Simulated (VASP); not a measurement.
# A VASP study of MnS (PBE + D3(BJ) + U): structure first, properties next, part 3 of 11

What structure does MnS take at this level, and what are its properties? The start is a cell from a database of measured crystal structures.

VASP 6.6.1, plane waves and PAW; the level of theory is named at each step.

So far, gap on the k-mesh (eV): step 2 (magnetic order: ferromagnetic) 0.312; step 3 (magnetic order: antiferromagnetic, q = (0, 0, 1/2)) 2.08.

The database entry behind the starting cell differs from later determinations by our own check (an axis about 0.2 % short against later determinations), so it need not match the best structure at ambient conditions.

## (4) Magnetic order: antiferromagnetic, q = (1/2, 1/2, 0)

Level of this step: PBE with D3(BJ), DFT+U (Mn d 3 eV), spin-polarised from an antiferromagnetic start; plane waves and PAW (Mn_pv, S) (VASP).

Next, a pattern with opposite moments, which needs a doubled cell; q is given in the reciprocal vectors of the primitive cell.

Input file INCAR:

```
SYSTEM = MnS
PREC = Accurate
ENCUT = 400
EDIFF = 1E-06
NELM = 100
ISMEAR = 0
SIGMA = 0.05
LREAL = .FALSE.
ALGO = Normal
GGA = PE
IVDW = 12
NBANDS = 27
ISPIN = 2
MAGMOM = 4 -4 0 0
LDAU = .TRUE.
LDAUTYPE = 2
LDAUL = 2 -1
LDAUU = 3 0
LDAUJ = 0 0
LDAUPRINT = 1
LASPH = .TRUE.
LMAXMIX = 4
LORBIT = 11
LWAVE = .FALSE.
LCHARG = .FALSE.
KPAR = 4
ISIF = 2
```

Input file POSCAR:

```
MnS
1.0
    2.6045000000      2.6045000000      0.0000000000
   -2.6045000000      2.6045000000      0.0000000000
    0.0000000000      0.0000000000      5.2090000000
Mn S
2 2
Direct
    0.0000000000      0.0000000000      0.0000000000
    0.5000000000      0.5000000000      0.5000000000
    0.0000000000      0.0000000000      0.5000000000
    0.5000000000      0.5000000000      0.0000000000
```

Input file KPOINTS:

```
Automatic mesh
0
Gamma
6 6 5
0 0 0
```

The projector-augmented-wave data sets are Mn_pv and S (PBE family, release 64).

The run is started by

```sh
> mpirun -np 4 vasp_std
```

Log:

```text
[... set-up lines as in an earlier step ...]
 entering main loop
       N       E                     dE             d eps       ncg     rms          rms(c)
DAV:   1     0.332956342634E+03    0.33296E+03   -0.18458E+04  3624   0.126E+03
DAV:   2    -0.672511799765E+00   -0.33363E+03   -0.32235E+03  3314   0.377E+02
DAV:   3    -0.254369267920E+02   -0.24764E+02   -0.24304E+02  3764   0.106E+02
DAV:   4    -0.261112476426E+02   -0.67432E+00   -0.67235E+00  3758   0.176E+01
DAV:   5    -0.261234074586E+02   -0.12160E-01   -0.12157E-01  3837   0.267E+00    0.163E+01
DAV:   6    -0.257874284046E+02    0.33598E+00   -0.19519E+01  3506   0.429E+01    0.169E+01
DAV:   7    -0.263846564311E+02   -0.59723E+00   -0.24079E+00  3380   0.131E+01    0.976E+00
DAV:   8    -0.263962953280E+02   -0.11639E-01   -0.25467E-01  3705   0.421E+00    0.538E+00
DAV:   9    -0.264094975770E+02   -0.13202E-01   -0.45362E-02  3572   0.201E+00    0.408E-01
DAV:  10    -0.264136161356E+02   -0.41186E-02   -0.13398E-02  3776   0.147E+00    0.278E-01
DAV:  11    -0.264141930190E+02   -0.57688E-03   -0.15861E-03  3821   0.294E-01    0.150E-01
DAV:  12    -0.264142663356E+02   -0.73317E-04   -0.25609E-04  3664   0.926E-02    0.969E-02
DAV:  13    -0.264142935294E+02   -0.27194E-04   -0.45123E-05  3688   0.402E-02    0.445E-02
DAV:  14    -0.264142947190E+02   -0.11897E-05   -0.13206E-05  3844   0.201E-02    0.148E-02
DAV:  15    -0.264142941199E+02    0.59917E-06   -0.82146E-06  4006   0.174E-02
   1 F= -.28048429E+02 E0= -.28048429E+02  d E =-.484771E-15  mag=     0.0000
```

Run time: 16 s. Hardware: 4 MPI ranks of Intel Xeon Platinum 8559C (Emerald Rapids), shared host; peak memory 0.83 GiB; 59 s of CPU time.

Parts of OUTCAR (step 4):

```text
  LATTYP: Found a simple tetragonal cell.
 ALAT       =     3.6833192232
 C/A-ratio  =     1.4142135624

 Subroutine GETGRP returns: Found 16 space group operations
 (whereof 16 operations were pure point group operations)

The static configuration has the point symmetry D_4h.

 Found     30 irreducible k-points:

   k-points           NKPTS =     30   k-points in BZ     NKDIM =     30   number of bands    NBANDS=     27

   dimension x,y,z NGX =    24 NGY =   24 NGZ =   36
   dimension x,y,z NGXF=    48 NGYF=   48 NGZF=   72

   ENCUT  =  400.0 eV  29.40 Ry    5.42 a.u.   6.01  6.01  8.49*2*pi/ulx,y,z

   NELECT =      38.0000    total number of electrons

atom =   1  type =  1  l = 2

 onsite density matrix

spin component  1

  0.9297 -0.0000  0.0000  0.0000 -0.0000
 -0.0000  0.9270 -0.0000  0.0000  0.0000
  0.0000 -0.0000  0.9502 -0.0000  0.0000
  0.0000  0.0000 -0.0000  0.9270 -0.0000
 -0.0000  0.0000  0.0000 -0.0000  0.9505

spin component  2

  0.0172  0.0000 -0.0000 -0.0000 -0.0000
  0.0000  0.0194  0.0000 -0.0000 -0.0000
 -0.0000  0.0000  0.0843  0.0000 -0.0000
 -0.0000 -0.0000  0.0000  0.0194  0.0000
 -0.0000 -0.0000 -0.0000  0.0000  0.0875

 occupancies and eigenvectors

  o =  0.0172  v =  0.0000  0.0000  0.0000  0.0000  0.0000  1.0000 -0.0000  0.0000  0.0000  0.0000      0.0000  0.0000  0.0000  0.0000  0.0000  0.0000  0.0000  0.0000  0.0000  0.0000
  o =  0.0194  v =  0.0000  0.0000  0.0000  0.0000  0.0000 -0.0000 -0.0031 -0.0000  1.0000 -0.0000      0.0000  0.0000  0.0000  0.0000  0.0000  0.0000  0.0000  0.0000  0.0000  0.0000
  o =  0.0194  v =  0.0000  0.0000  0.0000  0.0000  0.0000  0.0000  1.0000  0.0000  0.0031  0.0000      0.0000  0.0000  0.0000  0.0000  0.0000  0.0000  0.0000  0.0000  0.0000  0.0000
  o =  0.0843  v =  0.0000  0.0000  0.0000  0.0000  0.0000 -0.0000  0.0000  1.0000  0.0000  0.0000      0.0000  0.0000  0.0000  0.0000  0.0000  0.0000  0.0000  0.0000  0.0000  0.0000
  o =  0.0875  v =  0.0000  0.0000  0.0000  0.0000  0.0000 -0.0000 -0.0000 -0.0000  0.0000  1.0000      0.0000  0.0000  0.0000  0.0000  0.0000  0.0000  0.0000  0.0000  0.0000  0.0000
  o =  0.9270  v =  0.0000  0.1641  0.0000 -0.9864 -0.0000  0.0000  0.0000  0.0000  0.0000  0.0000      0.0000  0.0000  0.0000  0.0000  0.0000  0.0000  0.0000  0.0000  0.0000  0.0000
  o =  0.9270  v =  0.0000 -0.9864 -0.0000 -0.1641  0.0000  0.0000  0.0000  0.0000  0.0000  0.0000      0.0000  0.0000  0.0000  0.0000  0.0000  0.0000  0.0000  0.0000  0.0000  0.0000
  o =  0.9297  v =  1.0000  0.0000  0.0000  0.0000  0.0000  0.0000  0.0000  0.0000  0.0000  0.0000      0.0000  0.0000  0.0000  0.0000  0.0000  0.0000  0.0000  0.0000  0.0000  0.0000
  o =  0.9502  v =  0.0000  0.0000 -1.0000 -0.0000 -0.0000  0.0000  0.0000  0.0000  0.0000  0.0000      0.0000  0.0000  0.0000  0.0000  0.0000  0.0000  0.0000  0.0000  0.0000  0.0000
  o =  0.9505  v =  0.0000 -0.0000  0.0000 -0.0000 -1.0000  0.0000  0.0000  0.0000  0.0000  0.0000      0.0000  0.0000  0.0000  0.0000  0.0000  0.0000  0.0000  0.0000  0.0000  0.0000

atom =   2  type =  1  l = 2

 onsite density matrix

spin component  1

  0.0172 -0.0000 -0.0000 -0.0000  0.0000
 -0.0000  0.0194  0.0000 -0.0000 -0.0000
 -0.0000  0.0000  0.0843  0.0000 -0.0000
 -0.0000 -0.0000  0.0000  0.0194  0.0000
  0.0000 -0.0000 -0.0000  0.0000  0.0875

spin component  2

  0.9297  0.0000  0.0000  0.0000  0.0000
  0.0000  0.9270 -0.0000  0.0000  0.0000
  0.0000 -0.0000  0.9502 -0.0000  0.0000
  0.0000  0.0000 -0.0000  0.9270 -0.0000
  0.0000  0.0000  0.0000 -0.0000  0.9505

 occupancies and eigenvectors

  o =  0.0172  v =  1.0000  0.0000  0.0000  0.0000 -0.0000  0.0000  0.0000  0.0000  0.0000  0.0000      0.0000  0.0000  0.0000  0.0000  0.0000  0.0000  0.0000  0.0000  0.0000  0.0000
  o =  0.0194  v =  0.0000  0.0234 -0.0000 -0.9997 -0.0000  0.0000  0.0000  0.0000  0.0000  0.0000      0.0000  0.0000  0.0000  0.0000  0.0000  0.0000  0.0000  0.0000  0.0000  0.0000
  o =  0.0194  v = -0.0000  0.9997 -0.0000  0.0234 -0.0000  0.0000  0.0000  0.0000  0.0000  0.0000      0.0000  0.0000  0.0000  0.0000  0.0000  0.0000  0.0000  0.0000  0.0000  0.0000
  o =  0.0843  v = -0.0000  0.0000  1.0000  0.0000  0.0000  0.0000  0.0000  0.0000  0.0000  0.0000      0.0000  0.0000  0.0000  0.0000  0.0000  0.0000  0.0000  0.0000  0.0000  0.0000
  o =  0.0875  v =  0.0000  0.0000 -0.0000 -0.0000  1.0000  0.0000  0.0000  0.0000  0.0000  0.0000      0.0000  0.0000  0.0000  0.0000  0.0000  0.0000  0.0000  0.0000  0.0000  0.0000
  o =  0.9270  v =  0.0000  0.0000  0.0000  0.0000  0.0000  0.0000 -0.9964 -0.0000 -0.0849 -0.0000      0.0000  0.0000  0.0000  0.0000  0.0000  0.0000  0.0000  0.0000  0.0000  0.0000
  o =  0.9270  v =  0.0000  0.0000  0.0000  0.0000  0.0000  0.0000 -0.0849 -0.0000  0.9964  0.0000      0.0000  0.0000  0.0000  0.0000  0.0000  0.0000  0.0000  0.0000  0.0000  0.0000
  o =  0.9297  v =  0.0000  0.0000  0.0000  0.0000  0.0000  1.0000  0.0000  0.0000  0.0000  0.0000      0.0000  0.0000  0.0000  0.0000  0.0000  0.0000  0.0000  0.0000  0.0000  0.0000
  o =  0.9502  v =  0.0000  0.0000  0.0000  0.0000  0.0000  0.0000  0.0000 -1.0000  0.0000 -0.0000      0.0000  0.0000  0.0000  0.0000  0.0000  0.0000  0.0000  0.0000  0.0000  0.0000
  o =  0.9505  v =  0.0000  0.0000  0.0000  0.0000  0.0000  0.0000 -0.0000 -0.0000 -0.0000  1.0000      0.0000  0.0000  0.0000  0.0000  0.0000  0.0000  0.0000  0.0000  0.0000  0.0000

 E-fermi :   6.6803

 spin component 1
 k-point     1 :       0.0000    0.0000    0.0000
  band No.  band energies     occupation
    ...
     15       3.4573      1.00000
     16       3.4573      1.00000
     17       5.0572      1.00000
     18       5.0572      1.00000
     19       5.0599      1.00000
     20       7.3481      0.00000
     21       7.8024      0.00000
     22       8.3352      0.00000
     23       8.8117      0.00000
     24       8.8117      0.00000
    ...

 k-point     2 :       0.1667    0.0000    0.0000
  band No.  band energies     occupation
    ...
     15       2.9214      1.00000
     16       3.7290      1.00000
     17       4.1146      1.00000
     18       4.8483      1.00000
     19       5.2098      1.00000
     20       7.8504      0.00000
     21       8.5949      0.00000
     22       8.8425      0.00000
     23       8.8444      0.00000
     24       8.8827      0.00000
    ...

 k-point     3 :       0.3333    0.0000    0.0000
  band No.  band energies     occupation
    ...
     15       2.4404      1.00000
     16       3.4222      1.00000
     17       3.7437      1.00000
     18       4.3307      1.00000
     19       5.9318      1.00000
     20       8.7042      0.00000
     21       8.7964      0.00000
     22       8.9119      0.00000
     23       9.0789      0.00000
     24       9.9828      0.00000
    ...

 k-point     4 :       0.5000    0.0000    0.0000
  band No.  band energies     occupation
    ...
     15       2.6295      1.00000
     16       3.3395      1.00000
     17       3.6721      1.00000
     18       3.9803      1.00000
     19       6.4195      1.00000
     20       8.8032      0.00000
     21       8.9470      0.00000
     22       9.2081      0.00000
     23       9.3416      0.00000
     24      10.7350      0.00000
    ...

 Edisp (eV)   -1.63413

  Total      -0.70553    -0.70553    -0.72058     0.00000     0.00000     0.00000
  in kB     -15.99532   -15.99532   -16.33658     0.00000     0.00000     0.00000
  external pressure =      -16.11 kB  Pullay stress =        0.00 kB

  energy-cutoff  :      400.00
  volume of cell :       70.67
      direct lattice vectors                 reciprocal lattice vectors
     2.604500000  2.604500000  0.000000000     0.191975427  0.191975427  0.000000000
    -2.604500000  2.604500000  0.000000000    -0.191975427  0.191975427  0.000000000
     0.000000000  0.000000000  5.209000000     0.000000000  0.000000000  0.191975427

 POSITION                                       TOTAL-FORCE (eV/Angst)
 -----------------------------------------------------------------------------------
      0.00000      0.00000      0.00000        -0.000000     -0.000000     -0.000000
      0.00000      2.60450      2.60450        -0.000000     -0.000000      0.000000
      0.00000      0.00000      2.60450         0.000000      0.000000     -0.000000
      0.00000      2.60450      0.00000         0.000000      0.000000     -0.000000
 -----------------------------------------------------------------------------------
    total drift:                               -0.000000      0.000000     -0.000000

  FREE ENERGIE OF THE ION-ELECTRON SYSTEM (eV)
  ---------------------------------------------------
  free  energy   TOTEN  =       -28.0484289719 eV

  energy  without entropy=      -28.0484289719  energy(sigma->0) =      -28.04842897

 total charge
# of ion       s       p       d       tot
------------------------------------------
    1        0.218   6.170   4.894  11.282
    2        0.218   6.170   4.894  11.282
    3        1.321   2.454   0.000   3.775
    4        1.321   2.454   0.000   3.775
--------------------------------------------------
tot          3.078  17.248   9.789  30.115

 magnetization (x)
# of ion       s       p       d       tot
------------------------------------------
    1        0.041   0.036   4.447   4.524
    2       -0.041  -0.036  -4.447  -4.524
    3       -0.007  -0.025   0.000  -0.033
    4        0.007   0.025   0.000   0.033
--------------------------------------------------
tot          0.000   0.000  -0.000  -0.000

[... 6 further parts left out ...]
```

Numbers from this step:

| Quantity | Value |
| --- | --- |
| SCF cycles | 15 |
| irreducible k-points | 30 |
| symmetry operations | 16 |
| free energy (TOTEN) | -28.05 eV |
| Fermi energy | 6.680 eV |
| pressure | -1.611 GPa |
| valence top at k | 0.5, 0, 0 |
| conduction bottom at k | 0, 0, 0 |
| least direct gap at k | 0, 0, 0 |
| gap on the k-mesh | 0.9286 eV |
| least direct gap on the k-mesh | 2.288 eV |

Spin moment in the PAW sphere by atom:

```tsv
atom	spin moment in the PAW sphere (μB)
Mn1	4.52
Mn2	-4.52
S3	-0.03
S4	0.03
```

The energy lies -14.1 meV an atom from the first pattern. The run ends antiferromagnetic with a largest moment of 4.52 μB, and the mesh shows a gap of 0.93 eV.

## (5) The orders side by side

This step: collinear orders at PBE, DFT+U (Mn d 3 eV); plane waves and PAW (VASP 6.6.1).

This step runs nothing: it gathers the runs above.

Patterns, by row:

```tsv
start	atoms	energy less that of the first (meV/atom)	largest site moment (μB)	end state
ferromagnetic	2	0	4.55	ferromagnetic
antiferromagnetic, q = (0, 0, 1/2)	4	-39.7	4.45	antiferromagnetic
antiferromagnetic, q = (1/2, 1/2, 0)	4	-14.1	4.52	antiferromagnetic
```

The session goes on in the lowest magnetic state found: antiferromagnetic, q = (0, 0, 1/2). The next one lies 25.6 meV an atom higher.

[end of part 3 of 11]

[Lines on the potential files, build, host, timing and source positions are cut from VASP's logs without a mark.]

[Logs are printed without paths, hosts, clocks, repeated set-up lines and the standing remarks that a program may print on its own settings, such as how far it seeks lower states.]

[Hosts, paths, dates, database ids (printed as entryN), source tags and the programs' standing remarks are cut or masked in the printed files.]

[A measured line is paired with the nearest computed mode of its activity, which favours agreement.]

[In band tables of VASP the shares of atoms and orbitals are scaled to a sum of 1 inside the atoms' spheres.]
